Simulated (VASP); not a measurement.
Input:

```xyz
5
Lattice="4.4973 0.0000 0.0000 0.0000 4.4973 0.0000 0.0000 0.0000 4.4973" Properties=species:S:1:pos:R:3 pbc="T T T"
Rb     0.0000     0.0000     0.0000
Cd     2.2486     2.2486     2.2486
F      0.0000     2.2486     2.2486
F      2.2486     0.0000     2.2486
F      2.2486     2.2486     0.0000
```

Method: HSE06 screened hybrid, VASP's PBE PAW potentials (set 64) (plane waves; VASP 6.6.1). Run with 500 eV cut-off, 4×4×4 Γ-centred mesh, Gaussian smearing of 0.050 eV, potentials Rb_sv Cd F.

Question: Give the stress tensor in GPa (positive for a compressed cell).

Answer: 
```
-1.61   0.00   0.00
 0.00  -1.61   0.00
 0.00   0.00  -1.61
```
The pressure is its mean diagonal, -1.61 GPa.

The structure comes from a computed database's RbCdF3 entry (Pm-3m); how it stands against other phases isn't given here. It was relaxed first. The cell's shape comes from a PBE relaxation.
